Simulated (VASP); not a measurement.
All values below come from PBE GGA, VASP's PBE PAW potentials (set 64) (plane waves; VASP).

The input files of a VASP run:

### POSCAR
```
(AlAs)6(GaAs)6
1
    4.0680547927     0.0000000000     0.0000000000
    0.0000000000     4.0680547927     0.0000000000
    0.0000000000     0.0000000000    34.2366526996
Al As Ga
6 12 6
Direct
  0.0000000000   0.0000000000   0.9999830687
  0.5000000000   0.5000000000   0.0833220367
  0.0000000000   0.0000000000   0.1666655132
  0.5000000000   0.5000000000   0.2500014868
  0.0000000000   0.0000000000   0.3333439633
  0.5000000000   0.5000000000   0.4166839313
  0.5000000000   0.0000000000   0.0416630217
  0.0000000000   0.5000000000   0.1249932347
  0.5000000000   0.0000000000   0.2083330000
  0.0000000000   0.5000000000   0.2916737653
  0.5000000000   0.0000000000   0.3750039783
  0.0000000000   0.5000000000   0.4581045192
  0.5000000000   0.0000000000   0.5416889251
  0.0000000000   0.5000000000   0.6249889554
  0.5000000000   0.0000000000   0.7083330000
  0.0000000000   0.5000000000   0.7916780446
  0.5000000000   0.0000000000   0.8749780749
  0.0000000000   0.5000000000   0.9585614808
  0.0000000000   0.0000000000   0.5000246901
  0.5000000000   0.5000000000   0.5833372990
  0.0000000000   0.0000000000   0.6666688557
  0.5000000000   0.5000000000   0.7499981443
  0.0000000000   0.0000000000   0.8333287010
  0.5000000000   0.5000000000   0.9166423099
```

INCAR:
```
SYSTEM = (AlAs)6(GaAs)6
PREC = Accurate
ENCUT = 400
EDIFF = 1E-6
NELM = 100
ALGO = Normal
LREAL = Auto
LASPH = .TRUE.
ISMEAR = 0
SIGMA = 0.05
GGA = PE
LMAXMIX = 4
LWAVE = .TRUE.
LCHARG = .FALSE.
```

**KPOINTS**
```
Automatic mesh
0
Gamma
4 4 1
0 0 0
```

POTCAR, in this order: Al As Ga_d (PBE.64 set). Program: vasp_std.

The resulting files:

File OSZICAR:
```
       N       E                     dE             d eps       ncg     rms          rms(c)
DAV:   1     0.127694520855E+04    0.12769E+04   -0.52915E+04  1116   0.158E+03
DAV:   2     0.125431253577E+03   -0.11515E+04   -0.11171E+04  1316   0.428E+02
DAV:   3    -0.876942315548E+02   -0.21313E+03   -0.20197E+03  1296   0.155E+02
DAV:   4    -0.107015273309E+03   -0.19321E+02   -0.19013E+02  1464   0.462E+01
DAV:   5    -0.107690910246E+03   -0.67564E+00   -0.67044E+00  1536   0.908E+00    0.104E+01
DAV:   6    -0.105690955328E+03    0.20000E+01   -0.38275E+00  1542   0.107E+01    0.591E+00
DAV:   7    -0.105438309297E+03    0.25265E+00   -0.27526E+00  1275   0.439E+00    0.180E+00
DAV:   8    -0.105434447396E+03    0.38619E-02   -0.30877E-01  1400   0.372E+00    0.404E-01
DAV:   9    -0.105438763131E+03   -0.43157E-02   -0.32908E-02  1350   0.175E+00    0.182E-01
DAV:  10    -0.105440265244E+03   -0.15021E-02   -0.79675E-03  1531   0.588E-01    0.101E-01
DAV:  11    -0.105441179511E+03   -0.91427E-03   -0.18039E-03  1238   0.311E-01    0.361E-02
DAV:  12    -0.105441385374E+03   -0.20586E-03   -0.42607E-04  1363   0.164E-01    0.134E-02
DAV:  13    -0.105441403879E+03   -0.18505E-04   -0.11582E-04  1542   0.519E-02    0.706E-03
DAV:  14    -0.105441410280E+03   -0.64006E-05   -0.17384E-05  1246   0.291E-02    0.243E-03
DAV:  15    -0.105441410763E+03   -0.48363E-06   -0.22622E-06  1014   0.134E-02
   1 F= -.10544141E+03 E0= -.10544141E+03  d E =-.883352E-16
```

**OUTCAR**
```
------------------------ aborting loop because EDIFF is reached ----------------------------------------
  FORCE on cell =-STRESS in cart. coord.  units (eV):
  Direction    XX          YY          ZZ          XY          YZ          ZX
  --------------------------------------------------------------------------------------
  Total        1.0917241      1.0917241     -0.7170103      0.0000000      0.0000000      0.0000000
  in kB        3.0871562      3.0871562     -2.0275478      0.0000000      0.0000000      0.0000000
  external PRESSURE =       1.3822548 kB  Pullay stress =       0.0000000 kB
  volume of cell :      566.58
      direct lattice vectors                 reciprocal lattice vectors
     4.068054793  0.000000000  0.000000000     0.245817731  0.000000000  0.000000000
     0.000000000  4.068054793  0.000000000     0.000000000  0.245817731  0.000000000
     0.000000000  0.000000000 34.236652700     0.000000000  0.000000000  0.029208463
 POSITION                                       TOTAL-FORCE (eV/Angst)
 -----------------------------------------------------------------------------------
      0.00000      0.00000     34.23607         0.000000      0.000000      0.009657
      2.03403      2.03403      2.85267         0.000000      0.000000     -0.002886
      0.00000      0.00000      5.70607         0.000000      0.000000     -0.002141
      2.03403      2.03403      8.55921         0.000000      0.000000      0.002141
      0.00000      0.00000     11.41258         0.000000      0.000000      0.002886
      2.03403      2.03403     14.26586         0.000000      0.000000     -0.009657
      2.03403      0.00000      1.42640         0.000000      0.000000      0.005561
      0.00000      2.03403      4.27935         0.000000      0.000000     -0.002170
      2.03403      0.00000      7.13262         0.000000      0.000000     -0.000000
      0.00000      2.03403      9.98593         0.000000      0.000000      0.002170
      2.03403      0.00000     12.83888         0.000000      0.000000     -0.005561
      0.00000      2.03403     15.68397         0.000000      0.000000     -0.028754
      2.03403      0.00000     18.54562         0.000000      0.000000     -0.003069
      0.00000      2.03403     21.39753         0.000000      0.000000     -0.002443
      2.03403      0.00000     24.25095         0.000000      0.000000     -0.000000
      0.00000      2.03403     27.10441         0.000000      0.000000      0.002443
      2.03403      0.00000     29.95632         0.000000      0.000000      0.003069
      0.00000      2.03403     32.81794         0.000000      0.000000      0.028754
      0.00000      0.00000     17.11917         0.000000      0.000000     -0.008298
      2.03403      2.03403     19.97152         0.000000      0.000000      0.002905
      0.00000      0.00000     22.82451         0.000000      0.000000     -0.000233
      2.03403      2.03403     25.67743         0.000000      0.000000      0.000233
      0.00000      0.00000     28.53039         0.000000      0.000000     -0.002905
      2.03403      2.03403     31.38276         0.000000      0.000000      0.008298
 -----------------------------------------------------------------------------------
    total drift:                                0.000000      0.000000      0.024675
  FREE ENERGIE OF THE ION-ELECTRON SYSTEM (eV)
  ---------------------------------------------------
  free  energy   TOTEN  =      -105.4414107632 eV

  energy  without entropy=     -105.4414107632  energy(sigma->0) =     -105.44141076
```
(Selected blocks of OUTCAR.)

The cell is a stack of two materials on one in-plane lattice.
